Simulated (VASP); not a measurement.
All values below come from HSE06 screened hybrid, VASP's PBE PAW potentials (set 64) (plane waves; VASP).

VASP input:

KPOINTS:
```
Automatic mesh
0
Gamma
1 1 1
0 0 0
```

### INCAR
```
! general
SYSTEM    =  Ga31As32
PREC      =  Normal
ENCUT     =  400   ! plane-wave cut-off (eV)
LREAL     =  Auto
LASPH     =  .TRUE.   ! aspherical one-centre terms
ISYM      =  0
NELECT    =  255.0

! electronic loop
EDIFF     =  1E-5   ! SCF stop (eV)
NELM      =  50   ! most electronic steps
NELMIN    =  4
ALGO      =  Normal   ! blocked Davidson
LMAXMIX   =  4   ! l cut-off of mixed one-centre charges

! smearing
ISMEAR    =  0   ! Gaussian
SIGMA     =  0.05   ! width (eV)

! functional
GGA       =  PE
LHFCALC   =  .TRUE.
AEXX      =  0.25
HFSCREEN  =  0.2   ! 1/Angstrom
PRECFOCK  =  Fast

! spin
ISPIN     =  2   ! spin-polarised
MAGMOM    =  63*0.0476
NUPDOWN   =  3

! ions
ISIF      =  0

! output
LWAVE     =  .FALSE.
LCHARG    =  .FALSE.
LORBIT    =  10
```

### POSCAR
```
Ga31As32
11.522210
  1.0000000366   0.0000000000   0.0000000000
  0.0000000000   1.0000000366   0.0000000000
  0.0000000000   0.0000000000   1.0000000366
Ga As
31 32
direct
  0.5000926955   0.0002757713   0.0002575891
  0.7490713840   0.2508605499   0.9991908136
  0.7492240319   0.9991400982   0.2508977502
  0.0000478904   0.9998909926   0.0000526571
  0.2511335322   0.2508179238   0.0010519562
  0.5000144724   0.5001269087   0.0003013584
  0.7490462475   0.7488401070   0.0009006466
  0.2513325895   0.0011479920   0.2513205051
  0.5050864554   0.2548362433   0.2549461745
  0.7454809175   0.4948902314   0.2546642456
  0.5000270774   0.0002545584   0.5002441568
  0.7453445620   0.2548081164   0.4950527940
  0.7488342555   0.0010265170   0.7489561211
  0.9999450950   0.4995657843   0.0002012479
  0.2510634566   0.7489799519   0.9992845392
  0.0009054299   0.2507464811   0.2509947457
  0.2541176593   0.5041692155   0.2542601572
  0.4958072968   0.7458620775   0.2541779257
  0.9999926985   0.0002144684   0.4999985207
  0.2545633166   0.2546137381   0.5048604599
  0.7460972092   0.7459883001   0.5041160620
  0.2509576725   0.9991601723   0.7492498074
  0.4953987164   0.2546176090   0.7455416224
  0.7458047071   0.5040806013   0.7458549691
  0.9993132384   0.7490220858   0.2510694970
  0.0000709778   0.5001159621   0.5002158487
  0.2540743217   0.7458977339   0.4957828956
  0.9991720480   0.2508945775   0.7491398073
  0.2542903962   0.4952745158   0.7458569011
  0.5042270393   0.7458822311   0.7460469798
  0.0007431564   0.7489302268   0.7491661806
  0.6251508686   0.1253605182   0.1254488527
  0.8748070792   0.3748051157   0.1253118287
  0.8747480326   0.1253046036   0.3749911815
  0.1253056794   0.1251463220   0.1253236379
  0.3756121888   0.3753745687   0.1267807439
  0.6247534063   0.6245224959   0.1266463037
  0.8748441935   0.8747480963   0.1252423760
  0.3756516945   0.1269534624   0.3756845030
  0.6146591212   0.3859918044   0.3857686926
  0.8736310277   0.6245540154   0.3753230931
  0.6245976697   0.1269349001   0.6245223379
  0.8735547249   0.3753385730   0.6245751974
  0.8747863551   0.1252034271   0.8748390929
  0.1251700805   0.6251095304   0.1252310679
  0.3749475030   0.8749830887   0.1252978977
  0.1264215009   0.3753335079   0.3755668584
  0.3838734499   0.6163452857   0.3840351357
  0.6246244608   0.8737925233   0.3754387423
  0.1252640802   0.1252581042   0.6252269485
  0.3847426283   0.3853999111   0.6154495187
  0.6165451925   0.6167885986   0.6164916246
  0.8748414131   0.8749901748   0.6251673967
  0.3750252314   0.1253277838   0.8748116224
  0.6245013655   0.3754416721   0.8737322968
  0.8747878747   0.6249757021   0.8749012834
  0.1252294771   0.8750527483   0.3750359509
  0.1264546132   0.6246493100   0.6248457971
  0.3753515787   0.8736956652   0.6247365688
  0.1251923156   0.3748752688   0.8750149069
  0.3753446698   0.6246000576   0.8737623891
  0.6250586274   0.8749659578   0.8749882061
  0.1251943489   0.8747764648   0.8749040109
```

POTCAR, in this order: Ga As (PBE.64 set). Program: vasp_gam. Read from the step before: WAVECAR.

The resulting files:

**OUTCAR**
```
 ion  position               nearest neighbor table
   1  0.500  0.000  0.000-  32 2.50  46 2.50  62 2.50  54 2.50
   2  0.749  0.251  0.999-  55 2.49  32 2.50  44 2.50  33 2.50
   3  0.749  0.999  0.251-  49 2.49  38 2.50  32 2.50  34 2.50
   4  0.000  1.000  0.000-  63 2.50  38 2.50  35 2.50  44 2.50
   5  0.251  0.251  0.001-  36 2.49  54 2.50  35 2.50  60 2.50
   6  0.500  0.500  0.000-  37 2.50  36 2.50  61 2.50  55 2.50
   7  0.749  0.749  0.001-  37 2.49  56 2.50  62 2.50  38 2.50
   8  0.251  0.001  0.251-  39 2.49  46 2.50  57 2.50  35 2.50
   9  0.505  0.255  0.255-  40 2.48  39 2.52  36 2.52  32 2.52
  10  0.745  0.495  0.255-  40 2.48  37 2.52  41 2.52  33 2.52
  11  0.500  0.000  0.500-  42 2.50  39 2.50  59 2.50  49 2.50
  12  0.745  0.255  0.495-  40 2.48  42 2.52  43 2.52  34 2.52
  13  0.749  0.001  0.749-  42 2.49  53 2.50  62 2.50  44 2.50
  14  1.000  0.500  0.000-  33 2.49  60 2.50  45 2.50  56 2.50
  15  0.251  0.749  0.999-  61 2.49  45 2.50  46 2.50  63 2.50
  16  0.001  0.251  0.251-  47 2.49  34 2.50  35 2.50  33 2.50
  17  0.254  0.504  0.254-  48 2.48  36 2.51  47 2.51  45 2.52
  18  0.496  0.746  0.254-  48 2.48  37 2.51  49 2.52  46 2.52
  19  1.000  0.000  0.500-  34 2.50  57 2.50  50 2.50  53 2.50
  20  0.255  0.255  0.505-  51 2.48  39 2.52  47 2.52  50 2.52
  21  0.746  0.746  0.504-  52 2.47  41 2.51  49 2.52  53 2.52
  22  0.251  0.999  0.749-  59 2.49  63 2.50  54 2.50  50 2.50
  23  0.495  0.255  0.746-  51 2.48  42 2.51  55 2.52  54 2.52
  24  0.746  0.504  0.746-  52 2.48  43 2.51  55 2.51  56 2.52
...
```

### OSZICAR
```
       N       E                     dE             d eps       ncg     rms          rms(c)
DAV:   1    -0.299879350105E+03   -0.29988E+03   -0.21535E+01   648   0.124E+01    0.134E+01
DAV:   2    -0.300062019213E+03   -0.18267E+00   -0.68471E-01   711   0.153E+00    0.895E+00
DAV:   3    -0.300022092689E+03    0.39927E-01   -0.93675E-02   738   0.569E-01    0.529E+00
DAV:   4    -0.300000414328E+03    0.21678E-01   -0.60859E-02   729   0.416E-01    0.297E+00
DAV:   5    -0.299994808324E+03    0.56060E-02   -0.14426E-02   747   0.197E-01    0.168E+00
DAV:   6    -0.299992291836E+03    0.25165E-02   -0.15192E-03   711   0.700E-02    0.964E-01
DAV:   7    -0.299991344406E+03    0.94743E-03   -0.72835E-04   729   0.479E-02    0.535E-01
DAV:   8    -0.299991091296E+03    0.25311E-03   -0.34649E-04   720   0.311E-02    0.289E-01
DAV:   9    -0.299991027945E+03    0.63351E-04   -0.69246E-05   711   0.155E-02    0.158E-01
DAV:  10    -0.299991016649E+03    0.11297E-04   -0.22093E-05   504   0.100E-02    0.871E-02
DAV:  11    -0.299991021411E+03   -0.47622E-05   -0.15360E-05   441   0.794E-03
   1 F= -.29999102E+03 E0= -.29999099E+03  d E =-.629900E-04  mag=     3.0000
```

File OUTCAR:
```
------------------------ aborting loop because EDIFF is reached ----------------------------------------
  volume of cell :     1529.70
      direct lattice vectors                 reciprocal lattice vectors
    11.522210422  0.000000000  0.000000000     0.086788903  0.000000000  0.000000000
     0.000000000 11.522210422  0.000000000     0.000000000  0.086788903  0.000000000
     0.000000000  0.000000000 11.522210422     0.000000000  0.000000000  0.086788903
  FREE ENERGIE OF THE ION-ELECTRON SYSTEM (eV)
  ---------------------------------------------------
  free  energy   TOTEN  =      -299.9910214108 eV

  energy  without entropy=     -299.9909584208  energy(sigma->0) =     -299.99098992

  exchange ACFDT corr.  =         0.00000000  see jH, gK, PRB 81, 115126

 total charge

# of ion       s       p       d       tot
------------------------------------------
    1        1.102   1.179   0.133   2.415
    2        1.101   1.181   0.135   2.417
    3        1.102   1.181   0.135   2.418
    4        1.107   1.178   0.134   2.419
    5        1.101   1.181   0.134   2.416
    6        1.105   1.183   0.135   2.422
    7        1.101   1.183   0.134   2.418
    8        1.100   1.182   0.134   2.416
    9        1.104   1.159   0.131   2.395
   10        1.102   1.167   0.131   2.401
   11        1.105   1.182   0.135   2.422
   12        1.104   1.161   0.131   2.396
   13        1.100   1.182   0.134   2.416
   14        1.101   1.182   0.134   2.417
   15        1.102   1.183   0.134   2.419
   16        1.101   1.181   0.135   2.417
   17        1.105   1.165   0.130   2.399
   18        1.104   1.166   0.131   2.400
   19        1.102   1.180   0.134   2.416
   20        1.105   1.160   0.131   2.395
   21        1.104   1.167   0.131   2.402
   22        1.102   1.182   0.134   2.419
   23        1.105   1.160   0.131   2.396
   24        1.105   1.166   0.130   2.401
   25        1.101   1.183   0.134   2.418
   26        1.105   1.182   0.135   2.422
   27        1.102   1.171   0.131   2.404
   28        1.101   1.182   0.134   2.417
   29        1.101   1.174   0.131   2.406
   30        1.102   1.171   0.131   2.404
   31        1.102   1.183   0.134   2.419
   32        1.224   1.614   0.025   2.863
   33        1.222   1.617   0.025   2.865
   34        1.224   1.614   0.025   2.863
   35        1.225   1.618   0.025   2.868
   36        1.225   1.616   0.025   2.866
   37        1.224   1.617   0.025   2.866
   38        1.226   1.617   0.025   2.868
   39        1.225   1.616   0.025   2.866
   40        1.273   1.526   0.024   2.824
   41        1.224   1.617   0.025   2.866
   42        1.225   1.616   0.025   2.866
   43        1.225   1.616   0.025   2.866
   44        1.225   1.618   0.025   2.868
   45        1.226   1.609   0.025   2.860
   46        1.226   1.608   0.025   2.859
   47        1.226   1.616   0.025   2.866
   48        1.267   1.514   0.024   2.804
   49        1.226   1.616   0.025   2.867
   50        1.225   1.610   0.025   2.861
   51        1.270   1.520   0.024   2.813
   52        1.266   1.515   0.024   2.805
   53        1.226   1.608   0.025   2.859
   54        1.225   1.610   0.025   2.861
   55        1.226   1.616   0.025   2.866
   56        1.226   1.608   0.025   2.860
   57        1.224   1.611   0.025   2.860
   58        1.224   1.618   0.025   2.867
   59        1.225   1.617   0.025   2.867
   60        1.223   1.615   0.025   2.863
   61        1.224   1.618   0.025   2.867
   62        1.225   1.610   0.025   2.860
   63        1.226   1.617   0.025   2.868
--------------------------------------------------
tot         73.556  87.713   4.923 166.191

 magnetization (x)

# of ion       s       p       d       tot
------------------------------------------
    1        0.003   0.008   0.005   0.016
    2        0.016   0.003   0.001   0.020
    3        0.017   0.002   0.001   0.021
    4        0.025   0.003   0.002   0.030
    5        0.015   0.002   0.002   0.018
    6        0.024   0.001   0.001   0.026
    7        0.014   0.000   0.002   0.017
    8        0.013   0.001   0.003   0.017
    9        0.011   0.011   0.003   0.025
   10        0.010   0.000   0.002   0.013
   11        0.024   0.001   0.001   0.026
   12        0.011   0.010   0.003   0.024
   13        0.013   0.001   0.003   0.017
   14        0.003   0.005   0.004   0.012
   15        0.016  -0.000   0.002   0.017
   16        0.016   0.003   0.001   0.020
   17        0.012   0.012   0.006   0.030
   18        0.011   0.012   0.006   0.029
   19        0.003   0.008   0.005   0.016
   20        0.011   0.014   0.005   0.030
   21        0.011   0.011   0.006   0.029
   22        0.017   0.001   0.002   0.019
...
```
(Selected blocks of OUTCAR.)

File OUTCAR:
```
 val. band max:        2.6892455454   @ k =   0.0000   0.0000   0.0000

 cond. band min:       2.3222473893   @ k =   0.0000   0.0000   0.0000


 Fermi energy:         2.9646205397

 spin component 1

 k-point     1 :       0.0000    0.0000    0.0000
  band No.  band energies     occupation
      1     -11.7333      1.00000
      2     -10.8787      1.00000
      3     -10.8692      1.00000
      4     -10.8656      1.00000
      5     -10.8489      1.00000
      6     -10.8110      1.00000
      7     -10.7575      1.00000
      8     -10.2250      1.00000
      9     -10.2212      1.00000
     10     -10.2067      1.00000
     11     -10.2046      1.00000
     12     -10.2026      1.00000
     13     -10.1981      1.00000
     14     -10.1888      1.00000
     15     -10.1877      1.00000
     16     -10.1662      1.00000
     17     -10.1580      1.00000
     18     -10.1461      1.00000
     19     -10.1328      1.00000
     20     -10.0447      1.00000
     21     -10.0061      1.00000
     22      -9.9217      1.00000
     23      -9.6679      1.00000
     24      -9.4090      1.00000
     25      -9.3875      1.00000
     26      -9.3860      1.00000
     27      -9.3192      1.00000
     28      -9.3007      1.00000
     29      -9.2851      1.00000
     30      -9.2669      1.00000
     31      -9.1709      1.00000
     32      -8.9845      1.00000
     33      -5.3759      1.00000
     34      -5.3581      1.00000
     35      -5.3574      1.00000
     36      -5.1622      1.00000
     37      -5.1559      1.00000
     38      -5.1499      1.00000
     39      -5.1214      1.00000
     40      -5.1185      1.00000
     41      -5.1008      1.00000
     42      -5.1000      1.00000
     43      -5.0915      1.00000
     44      -5.0816      1.00000
     45      -4.7491      1.00000
     46      -4.1628      1.00000
     47      -4.1556      1.00000
     48      -4.1502      1.00000
     49      -4.1463      1.00000
...
```

The cell is charged, with a uniform compensating background. The supercell is sampled at Γ alone, which is coarse: total energies, pressure and levels can be off, energies of defects by several tenths of an eV.

The cell is a supercell with a defect, built from GaAs (zinc blende): vac_Ga, charge -2. NUPDOWN holds the total moment at 3 μB, an excited high-spin state and not the ground state: the highest filled level (spin up, 2.69 eV) lies above the lowest empty one (spin down, 2.32 eV), so the two band edges printed don't give a band gap. The cell's shape comes from a PBE relaxation.
